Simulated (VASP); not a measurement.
An input for Quantum ESPRESSO's pw.x (written as the equivalent of a VASP run, and not itself run):

```
&CONTROL
  calculation = 'scf'
  pseudo_dir = './pseudo'
  outdir = './out'
  tprnfor = .true.
  tstress = .true.
/
&SYSTEM
  ibrav = 0
  nat = 6
  ntyp = 2
  ecutwfc = 90
  occupations = 'smearing'
  smearing = 'fermi-dirac'
  degauss = 0.00735
  input_dft = 'pbesol'
/
&ELECTRONS
  conv_thr = 7.3e-08
  electron_maxstep = 100
/
ATOMIC_SPECIES
  Fe 55.845 Fe.upf
  Te 127.600 Te.upf
CELL_PARAMETERS angstrom
     5.2440500    0.0000000    0.0000000
     0.0000000    6.2427700    0.0000000
     0.0000000    0.0000000    3.8744600
ATOMIC_POSITIONS crystal
  Fe   0.0000000  0.0000000  0.0000000
  Fe   0.5000000  0.5000000  0.5000000
  Te   0.2243300  0.3627900  0.0000000
  Te   0.7756700  0.6372100  0.0000000
  Te   0.7243300  0.1372100  0.5000000
  Te   0.2756700  0.8627900  0.5000000
K_POINTS automatic
  3 3 4 0 0 0
```

Q: Write the VASP files for the same calculation (PBEsol).

A: This is not unique; one that fits is 
### KPOINTS
```
Automatic mesh
0
Gamma
3 3 4
0 0 0
```

POSCAR:
```
FeTe2
12.485540
  0.4200098674   0.0000000000   0.0000000000
  0.0000000000   0.5000000000   0.0000000000
  0.0000000000   0.0000000000   0.3103157733
Fe Te
2 4
direct
  0.0000000000   0.0000000000   0.0000000000
  0.5000000000   0.5000000000   0.5000000000
  0.2243300000   0.3627900000   0.0000000000
  0.7756700000   0.6372100000   0.0000000000
  0.7243300000   0.1372100000   0.5000000000
  0.2756700000   0.8627900000   0.5000000000
```

### INCAR
```
SYSTEM  =  FeTe2
PREC  =  Accurate; ENCUT  =  300; LREAL  =  .False.
LASPH  =  .True.
EDIFF  =  1E-6; NELM  =  100; ALGO  =  Normal
LMAXMIX  =  4
ISMEAR  =  -1; SIGMA  =  0.1
GGA  =  PS
ISIF  =  2
LWAVE  =  .False.; LCHARG  =  .False.
```

POTCAR, in this order: Fe Te (PBE.64 set). Program: vasp_std.

What does not carry over: the potentials are each code's own (VASP's PAW set, PseudoDojo norm-conserving files in pw.x), so ENCUT and ecutwfc are chosen apart and not converted; conv_thr bounds pw.x's estimated SCF error, while EDIFF bounds the energy change between steps.

The structure comes from a computed database's FeTe2 entry (Pnnm); how it stands against other phases isn't given here. The cell was not relaxed at this level. The k-mesh is coarse (spacing up to 0.41 per Å, 2π included), so the numbers may not be converged in it.
